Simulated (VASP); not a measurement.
# Si2Ni6B in VASP: single point with r2SCAN

Aim: the single point of Si2Ni6B with r2SCAN.

Program: VASP 6.6.1. These are calculated values, not measurements. Logs are shortened: lines on timing, memory, paths and dates and some standing lists are left out, and cuts for length are marked.

**1. The cell of the first run**

The typed cell holds 9 atoms: a = 6.282 Å, b = 6.282 Å, c = 3.083 Å, α = 90.00°, β = 90.00°, γ = 60.00°.

**2. Single point, r2SCAN**

POSCAR reads:

```
Si2Ni6B
1.0
    3.1412410000      5.4407870000      0.0000000000
   -3.1412410000      5.4407870000      0.0000000000
    0.0000000000      0.0000000000      3.0830110000
Si Ni B
2 6 1
Direct
    0.3333000000      0.3334000000      0.5000000000
    0.6667000000      0.6666000000      0.5000000000
    0.5996000000      0.4004000000      0.0000000000
    0.4004000000      0.0000000000      0.0000000000
    0.0000000000      0.5996000000      0.0000000000
    0.2418000000      0.7582000000      0.5000000000
    0.7582000000      0.0000000000      0.5000000000
    0.0000000000      0.2418000000      0.5000000000
    0.0000000000      0.0000000000      0.0000000000
```

INCAR.step1 reads:

```
SYSTEM = Si2Ni6B
PREC     = Accurate       ! precision mode
ENCUT    = 520            ! plane-wave cutoff, eV
ISMEAR   = -1             ! smearing method
SIGMA    = 0.1            ! smearing width, eV
LREAL    = .FALSE.        ! projectors in reciprocal space
LASPH    = .TRUE.         ! aspherical terms in the spheres
NELM     = 80             ! most SCF steps
NBANDS   = 46             ! bands
GGA      = PE             ! functional
ALGO     = Normal         ! electronic algorithm
EDIFF    = 1E-4           ! SCF threshold, eV
LWAVE    = .TRUE.         ! write WAVECAR
LCHARG   = .FALSE.        ! write CHGCAR
```

INCAR.step2 reads:

```
SYSTEM = Si2Ni6B
PREC     = Accurate       ! precision mode
ENCUT    = 520            ! plane-wave cutoff, eV
EDIFF    = 1E-6           ! SCF threshold, eV
ISMEAR   = -1             ! smearing method
SIGMA    = 0.1            ! smearing width, eV
LREAL    = .FALSE.        ! projectors in reciprocal space
LASPH    = .TRUE.         ! aspherical terms in the spheres
NELM     = 80             ! most SCF steps
ALGO     = Normal         ! electronic algorithm
ISIF     = 2              ! what is computed and relaxed
LWAVE    = .FALSE.        ! write WAVECAR
LCHARG   = .FALSE.        ! write CHGCAR
METAGGA  = R2SCAN         ! meta-GGA
LMIXTAU  = .TRUE.       
NBANDS   = 46             ! bands
ISTART   = 1
```

KPOINTS reads:

```
Automatic mesh
0
G
  6 6 11
  0 0 0
```

Potentials or basis: VASP PAW PBE potentials, release 64 (Si, Ni, B).

Run with:

```bash
> cat potpaw_PBE.64/Si/POTCAR potpaw_PBE.64/Ni/POTCAR potpaw_PBE.64/B/POTCAR > POTCAR
> cp INCAR.step1 INCAR
> mpirun -np 1 vasp_std > vasp.out
> cp INCAR.step2 INCAR
> mpirun -np 1 vasp_std > vasp.out
```

OUTCAR:

```text
SYSTEM = Si2Ni6B
   PREC = Accurate
   ENCUT = 520
   EDIFF = 1E-6
   ISMEAR = -1
   LREAL = .FALSE.
   LASPH = .TRUE.
   NELM = 80
   ISIF = 2
   METAGGA = R2SCAN
   ISTART = 1

 ion  position               nearest neighbor table
   1  0.333  0.333  0.500-   6 2.43   8 2.43   7 2.43   5 2.46   5 2.46   3 2.46   3 2.46   4 2.46
                             4 2.46
   2  0.667  0.667  0.500-   8 2.43   6 2.43   7 2.43   3 2.46   3 2.46   5 2.46   5 2.46   4 2.46
                             4 2.46
   3  0.600  0.400  0.000-   2 2.46   2 2.46   1 2.46   1 2.46   9 2.52   8 2.68   7 2.68   7 2.68
                             8 2.68   6 2.73   6 2.73
   4  0.400  0.000  0.000-   1 2.46   1 2.46   2 2.46   2 2.46   9 2.52   6 2.68   6 2.68   8 2.68
                             8 2.68   7 2.73   7 2.73
   5  0.000  0.600  0.000-   1 2.46   1 2.46   2 2.46   2 2.46   9 2.52   6 2.68   6 2.68   7 2.68
                             7 2.68   8 2.73   8 2.73
   6  0.242  0.758  0.500-   9 2.16   9 2.16   1 2.43   2 2.43   7 2.63   8 2.63   4 2.68   4 2.68
                             5 2.68   5 2.68   3 2.73   3 2.73
   7  0.758  0.000  0.500-   9 2.16   9 2.16   2 2.43   1 2.43   8 2.63   6 2.63   3 2.68   3 2.68
                             5 2.68   5 2.68   4 2.73   4 2.73
   8  0.000  0.242  0.500-   9 2.16   9 2.16   2 2.43   1 2.43   7 2.63   6 2.63   3 2.68   3 2.68
                             4 2.68   4 2.68   5 2.73   5 2.73
   9  0.000  0.000  0.000-   7 2.16   8 2.16   7 2.16   8 2.16   6 2.16   6 2.16   4 2.52   5 2.52
                             3 2.52

  LATTYP: Found a hexagonal cell.
 ALAT       =     6.2824802586
 C/A-ratio  =     0.4907315062

  Lattice vectors:

 A1 = (   3.1412410000,  -5.4407870000,   0.0000000000)
 A2 = (   3.1412410000,   5.4407870000,   0.0000000000)
 A3 = (   0.0000000000,   0.0000000000,   3.0830110000)

Analysis of symmetry for initial positions (statically):
=====================================================================
 Subroutine PRICEL returns:
 Original cell was already a primitive cell.

 Routine SETGRP: Setting up the symmetry group for a
 hexagonal supercell.

 Subroutine GETGRP returns: Found  4 space group operations
 (whereof  4 operations were pure point group operations)
 out of a pool of 24 trial point group operations.

The static configuration has the point symmetry C_2v.

Analysis of symmetry for dynamics (positions and initial velocities):
=====================================================================
 Subroutine PRICEL returns:
 Original cell was already a primitive cell.

 Routine SETGRP: Setting up the symmetry group for a
 hexagonal supercell.

 Subroutine GETGRP returns: Found  4 space group operations
 (whereof  4 operations were pure point group operations)
 out of a pool of 24 trial point group operations.

The dynamic configuration has the point symmetry C_2v.

[... 120 lines left out ...]
   POTIM  = 0.5000    time-step for ionic-motion
   TEBEG  =    0.0;   TEEND  =   0.0 temperature during run
   PSTRESS=    0.0 pullay stress
   NELECT =      71.0000    total number of electrons
   NUPDOWN=      -1.0000    fix difference up-down
   EMIN   =  10.00;   EMAX   =-10.00  energy-range for DOS
   EFERMI =   0.00;   METHOD = LEGACY
   ISMEAR =    -1;   SIGMA  =   0.10  broadening in eV -4-tet -1-fermi 0-gaus
   EFERMI_NEDOS =   21; number of points for ismear=-14 and -15
   IALGO  =     38    algorithm
   IMIX   =      4    mixing-type and parameters
     AMIX     =   0.40;   BMIX     =  1.00
     AMIX_MAG =   1.60;   BMIX_MAG =  1.00
  volume/ion in A,a.u.               =      11.71        79.02
  Fermi-wavevector in a.u.,A,eV,Ry     =   1.435175  2.712088 28.024300  2.059728
  Thomas-Fermi vector in A             =   2.554503
   LORBIT       =      0    0 simple, 1 ext, 2 COOP (PROOUT), +10 PAW based schemes
   METAGGA = R2SCAN    functional components
   LHFCALC =     F    Hartree Fock is set to
   AEXX    =    0.0000 exact exchange contribution
   IVDW    =     0    specifies the selected vdW correction
   LEPSILON=     F    determine dielectric tensor
   LRPA    =     F    only Hartree local field effects (RPA)
 non-spin polarized calculation
  energy-cutoff  :      520.00
  volume of cell :      105.38
 maximum number of plane-waves:      2858
   NGX = 23   NGY = 23   NGZ = 11

 number of electron      71.0000048 magnetization

 Free energy of the ion-electron system (eV)
  ---------------------------------------------------
  ext. energy  EPLUGINS =         0.00000000
  ---------------------------------------------------
  free energy    TOTEN  =       -99.45749985 eV

  energy without entropy =      -99.30686268  energy(sigma->0) =      -99.38218126

 E-fermi :   8.4943     XC(G=0): -13.3061

 val. band max:        8.4842009530   @ k =  -0.0000   0.1667   0.3636
 cond. band min:       8.4944201901   @ k =   0.0000   0.0000   0.2727
 fundamental gap:      0.0102192372
 Fermi energy:         8.4943352546

 k-point     1 :       0.0000    0.0000    0.0000
  band No.  band energies     occupation
      1      -3.3099      2.00000
      2      -0.4929      2.00000
      3      -0.0891      2.00000
      4       2.5705      2.00000
      5       2.5717      2.00000
      6       3.2137      2.00000
[... 1165 lines left out ...]
     45      14.1745      0.00000
     46      16.9519      0.00000

 [... further k-points ...]
[... 5 lines left out ...]
  --------------------------------------------------------------------------------------
  -------------------------------------------------------------------------------------
  Total      -16.5592349    -16.5585893    -16.3450797      0.0005485      0.0000000      0.0000000
  in kB     -251.7577202   -251.7479059   -248.5018203      0.0083383      0.0000000      0.0000000
  external PRESSURE =    -250.6691488 kB  Pullay stress =       0.0000000 kB

 VOLUME and BASIS-vectors are now :
 -----------------------------------------------------------------------------
  energy-cutoff  :      520.00
  volume of cell :      105.38
      direct lattice vectors                 reciprocal lattice vectors
     3.141241000  5.440787000  0.000000000     0.159172760  0.091898470  0.000000000
    -3.141241000  5.440787000  0.000000000    -0.159172760  0.091898470  0.000000000
     0.000000000  0.000000000  3.083011000     0.000000000  0.000000000  0.324358233

 POSITION                                       TOTAL-FORCE (eV/Angst)
 -----------------------------------------------------------------------------------
     -0.00031      3.62737      1.54151         0.002769     -0.001835      0.000000
      0.00031      7.25420      1.54151        -0.002973      0.001481      0.000000
      0.62574      5.44079      0.00000         0.348685     -0.000405      0.000000
      1.25775      2.17849      0.00000        -0.173681     -0.300825      0.000000
     -1.88349      3.26230      0.00000        -0.174693      0.301768      0.000000
     -1.62214      5.44079      1.54151        -0.308675      0.000475      0.000000
      2.38169      4.12520      1.54151         0.153856      0.266486      0.000000
     -0.75955      1.31558      1.54151         0.154749     -0.267083      0.000000
      0.00000      0.00000      0.00000        -0.000035     -0.000061      0.000000
 -----------------------------------------------------------------------------------
    total drift:                               -0.000036      0.000088      0.000000

  FREE ENERGIE OF THE ION-ELECTRON SYSTEM (eV)
  ---------------------------------------------------
  free  energy   TOTEN  =       -99.4574998466 eV

  energy  without entropy=      -99.3068626770  energy(sigma->0) =      -99.38218126
```

OUTCAR.step1:

```text
SYSTEM = Si2Ni6B
   PREC = Accurate
   ENCUT = 520
   ISMEAR = -1
   LREAL = .FALSE.
   LASPH = .TRUE.
[... 1433 lines left out ...]
      2.38169      4.12520      1.54151         0.138021      0.239060      0.000000
     -0.75955      1.31558      1.54151         0.137618     -0.238589      0.000000
      0.00000      0.00000      0.00000        -0.000350     -0.000606      0.000000
 -----------------------------------------------------------------------------------
    total drift:                                0.000105      0.000191      0.000000

  FREE ENERGIE OF THE ION-ELECTRON SYSTEM (eV)
  ---------------------------------------------------
  free  energy   TOTEN  =       -53.9048453541 eV

  energy  without entropy=      -53.7456214098  energy(sigma->0) =      -53.82523338
```

OSZICAR.step1:

```text
N       E                     dE             d eps       ncg     rms          rms(c)
DAV:   1     0.503177072757E+03    0.50318E+03   -0.30930E+04  7176   0.196E+03
DAV:   2    -0.153549352265E+02   -0.51853E+03   -0.49906E+03  7176   0.399E+02
DAV:   3    -0.611484603765E+02   -0.45794E+02   -0.43325E+02  7728   0.144E+02
DAV:   4    -0.628279408035E+02   -0.16795E+01   -0.16620E+01  8396   0.256E+01
DAV:   5    -0.628792929174E+02   -0.51352E-01   -0.51329E-01  8418   0.406E+00    0.279E+01
DAV:   6    -0.673230446874E+02   -0.44438E+01   -0.14540E+02  8470   0.142E+02    0.345E+01
DAV:   7    -0.536552189167E+02    0.13668E+02   -0.44318E+01  8322   0.965E+01    0.719E+00
DAV:   8    -0.551196007855E+02   -0.14644E+01   -0.10560E+01  9462   0.635E+01    0.130E+01
DAV:   9    -0.539474660334E+02    0.11721E+01   -0.26648E+00  8860   0.436E+01    0.269E+00
DAV:  10    -0.539091719527E+02    0.38294E-01   -0.56238E-01  8376   0.790E+00    0.947E-01
DAV:  11    -0.539140656672E+02   -0.48937E-02   -0.73321E-02  9368   0.489E+00    0.124E+00
DAV:  12    -0.539051105778E+02    0.89551E-02   -0.34661E-02  8648   0.394E+00    0.450E-01
DAV:  13    -0.539066068195E+02   -0.14962E-02   -0.10343E-02 10494   0.206E+00    0.539E-01
DAV:  14    -0.539048987511E+02    0.17081E-02   -0.66301E-03  8788   0.201E+00    0.132E-01
DAV:  15    -0.539048453541E+02    0.53397E-04   -0.98744E-04  7870   0.421E-01
   1 F= -.53904845E+02 E0= -.53825233E+02  d E =-.159224E+00
```

Run time: 10 min. Hardware: 1 thread of Intel Xeon 6975P-C (Granite Rapids), shared host; peak memory 0.44 GiB.

What came out:

| Quantity | Value |
| --- | --- |
| Free energy | -99.4575 eV |
| Pressure | -25.1 GPa |
| Largest force | 0.349 eV/Å |
| Band gap on the k mesh | zero (an odd number of electrons rules out a gap without spin polarisation) |

Forces on the atoms (eV/Å):
```
Si   0.003 -0.002  0.000
Si  -0.003  0.001  0.000
Ni   0.349  0.000  0.000
Ni  -0.174 -0.301  0.000
Ni  -0.175  0.302  0.000
Ni  -0.309  0.000  0.000
Ni   0.154  0.266  0.000
Ni   0.155 -0.267  0.000
B    0.000  0.000  0.000
```

Caveat: the cell stands under tension; the PAW data sets were made with another functional, which shifts forces and pressure a little.
